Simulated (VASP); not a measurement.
Method: LDA (Ceperley-Alder, Perdew-Zunger), VASP's LDA PAW potentials (set 64) (plane waves; VASP).

VASP input:

**INCAR**
```
SYSTEM  =  SnO2
SIGMA  =  0.05   # width (eV)
NELM  =  100   # most electronic steps
PREC  =  Accurate
LCHARG  =  .False.
ALGO  =  Normal
LMAXMIX  =  4
LREAL  =  .False.
IBRION  =  2   # conjugate gradients
EDIFFG  =  -0.005   # ionic stop
ENCUT  =  620   # plane-wave cut-off (eV)
ISIF  =  4
NSW  =  40   # most ionic steps
EDIFF  =  1E-6   # SCF stop (eV)
LWAVE  =  .False.
ISMEAR  =  0
LASPH  =  .True.   # aspherical one-centre terms
```

KPOINTS:
```
Automatic mesh
0
gamma
5 5 8
```

**POSCAR**
```
SnO2
1
    4.6810736152     0.0000000000     0.0000000000
    0.0000000000     4.6810736152     0.0000000000
    0.0000000000     0.0000000000     3.1638748544
Sn O
2 4
Direct
  0.0000000000   0.0000000000   0.0000000000
  0.5000000000   0.5000000000   0.5000000000
  0.3059836946   0.3059836946   0.0000000000
  0.8059836946   0.1940163054   0.5000000000
  0.1940163054   0.8059836946   0.5000000000
  0.6940163054   0.6940163054   0.0000000000
```

POTCAR, in this order: Sn_d O (LDA.64 set). Program: vasp_std.

Output

### OSZICAR
```
       N       E                     dE             d eps       ncg     rms          rms(c)
DAV:   1     0.704924280645E+03    0.70492E+03   -0.29131E+04  1933   0.297E+03
DAV:   2     0.610593340925E+02   -0.64386E+03   -0.62182E+03  2035   0.735E+02
DAV:   3    -0.427000063240E+02   -0.10376E+03   -0.10211E+03  2098   0.241E+02
DAV:   4    -0.483308328601E+02   -0.56308E+01   -0.55970E+01  2246   0.596E+01
DAV:   5    -0.485010166273E+02   -0.17018E+00   -0.17003E+00  2327   0.109E+01    0.161E+01
DAV:   6    -0.423042724806E+02    0.61967E+01   -0.24064E+01  3054   0.725E+01    0.621E+00
DAV:   7    -0.423379046940E+02   -0.33632E-01   -0.20879E+00  2070   0.873E+00    0.334E+00
DAV:   8    -0.422622774577E+02    0.75627E-01   -0.29856E-01  2876   0.584E+00    0.732E-01
DAV:   9    -0.422461513317E+02    0.16126E-01   -0.82095E-02  2927   0.429E+00    0.157E-01
DAV:  10    -0.422461966418E+02   -0.45310E-04   -0.48022E-03  2638   0.595E-01    0.468E-02
DAV:  11    -0.422462160971E+02   -0.19455E-04   -0.20045E-04  2926   0.183E-01    0.209E-02
DAV:  12    -0.422462164756E+02   -0.37847E-06   -0.17033E-05  2647   0.721E-02    0.125E-02
DAV:  13    -0.422462131483E+02    0.33272E-05   -0.14185E-05  2375   0.451E-02    0.149E-03
DAV:  14    -0.422462133028E+02   -0.15449E-06   -0.20184E-06  1725   0.161E-02
   1 F= -.42246213E+02 E0= -.42246213E+02  d E =-.422462E+02
       N       E                     dE             d eps       ncg     rms          rms(c)
DAV:   1    -0.422548750516E+02   -0.86619E-02   -0.10529E+00  1900   0.736E+00    0.598E-01
DAV:   2    -0.422522258643E+02    0.26492E-02   -0.53128E-02  2337   0.218E+00    0.342E-01
DAV:   3    -0.422483067021E+02    0.39192E-02   -0.48031E-03  2706   0.919E-01    0.788E-02
DAV:   4    -0.422483179185E+02   -0.11216E-04   -0.16666E-03  2510   0.297E-01    0.274E-02
DAV:   5    -0.422483065770E+02    0.11342E-04   -0.10833E-04  2184   0.105E-01    0.958E-03
DAV:   6    -0.422483064310E+02    0.14594E-06   -0.13587E-05  2748   0.433E-02    0.364E-03
DAV:   7    -0.422483063757E+02    0.55295E-07   -0.75685E-07  1350   0.976E-03
   2 F= -.42248306E+02 E0= -.42248306E+02  d E =-.209307E-02
       N       E                     dE             d eps       ncg     rms          rms(c)
DAV:   1    -0.422487126536E+02   -0.40622E-03   -0.43511E-02  1900   0.149E+00    0.121E-01
DAV:   2    -0.422486065112E+02    0.10614E-03   -0.22030E-03  2377   0.450E-01    0.694E-02
DAV:   3    -0.422484448606E+02    0.16165E-03   -0.19533E-04  2697   0.189E-01    0.159E-02
DAV:   4    -0.422484456032E+02   -0.74252E-06   -0.70731E-05  2428   0.606E-02    0.551E-03
DAV:   5    -0.422484451488E+02    0.45439E-06   -0.48781E-06  2119   0.223E-02
   3 F= -.42248445E+02 E0= -.42248445E+02  d E =-.223185E-02
       N       E                     dE             d eps       ncg     rms          rms(c)
DAV:   1    -0.422488068925E+02   -0.36129E-03   -0.39303E-02  1860   0.140E+00    0.106E-01
DAV:   2    -0.422486924731E+02    0.11442E-03   -0.85576E-04  2636   0.305E-01    0.621E-02
DAV:   3    -0.422486018098E+02    0.90663E-04   -0.81296E-05  2782   0.127E-01    0.924E-03
DAV:   4    -0.422486019768E+02   -0.16697E-06   -0.20665E-05  2500   0.340E-02    0.344E-03
DAV:   5    -0.422486019540E+02    0.22770E-07   -0.53460E-07  1252   0.875E-03
   4 F= -.42248602E+02 E0= -.42248602E+02  d E =-.156805E-03
       N       E                     dE             d eps       ncg     rms          rms(c)
DAV:   1    -0.422486381928E+02   -0.36216E-04   -0.50255E-03  1860   0.500E-01    0.377E-02
DAV:   2    -0.422486233890E+02    0.14804E-04   -0.10754E-04  2636   0.108E-01    0.221E-02
DAV:   3    -0.422486117469E+02    0.11642E-04   -0.89482E-06  2349   0.455E-02    0.351E-03
DAV:   4    -0.422486118832E+02   -0.13627E-06   -0.42114E-06  1671   0.145E-02
   5 F= -.42248612E+02 E0= -.42248612E+02  d E =-.166734E-03
```

### OUTCAR
```
------------------------ aborting loop because EDIFF is reached ----------------------------------------
  FORCE on cell =-STRESS in cart. coord.  units (eV):
  Direction    XX          YY          ZZ          XY          YZ          ZX
  --------------------------------------------------------------------------------------
  Total        2.8085532      2.8085532      2.8104752     -0.0000000      0.0000000      0.0000000
  in kB       64.9057240     64.9057240     64.9501412     -0.0000000      0.0000000      0.0000000
  external PRESSURE =      64.9205297 kB  Pullay stress =       0.0000000 kB
  volume of cell :       69.33
      direct lattice vectors                 reciprocal lattice vectors
     4.669985015  0.000000000  0.000000000     0.214133449 -0.000000000  0.000000000
     0.000000000  4.669985015  0.000000000    -0.000000000  0.214133449  0.000000000
     0.000000000  0.000000000  3.178917556     0.000000000  0.000000000  0.314572487
 POSITION                                       TOTAL-FORCE (eV/Angst)
 -----------------------------------------------------------------------------------
      0.00000      0.00000      0.00000        -0.000000      0.000000     -0.000000
      2.33499      2.33499      1.58946        -0.000000      0.000000     -0.000000
      1.42751      1.42751      0.00000        -0.001296     -0.001296     -0.000000
      3.76250      0.90748      1.58946        -0.001296      0.001296      0.000000
      0.90748      3.76250      1.58946         0.001296     -0.001296     -0.000000
      3.24248      3.24248      0.00000         0.001296      0.001296      0.000000
 -----------------------------------------------------------------------------------
    total drift:                                0.000000     -0.000000     -0.000000
  FREE ENERGIE OF THE ION-ELECTRON SYSTEM (eV)
  ---------------------------------------------------
  free  energy   TOTEN  =       -42.2486118832 eV

  energy  without entropy=      -42.2486118832  energy(sigma->0) =      -42.24861188

 reached required accuracy - stopping structural energy minimisation
```
(Selected blocks of OUTCAR.)

CONTCAR:
```
SnO2
   1.00000000000000
     4.6699850146856310    0.0000000000000000    0.0000000000000000
     0.0000000000000000    4.6699850146856310    0.0000000000000000
     0.0000000000000000    0.0000000000000000    3.1789175559956111
  Sn              O
     2     4
Direct
     0.0000000000000000    0.0000000000000000    0.0000000000000000
     0.5000000000000000    0.5000000000000000    0.5000000000000000
     0.3056771525693533    0.3056771525693533    0.0000000000000000
     0.8056771525693533    0.1943228474306467    0.5000000000000000
     0.1943228474306467    0.8056771525693533    0.5000000000000000
     0.6943228474306467    0.6943228474306467    0.0000000000000000
```

The compound is SnO2 in the rutile structure. This cell is one point of a volume scan, at 0.97 of the reference volume. Symmetry was kept, so distortions that lower it aren't found.
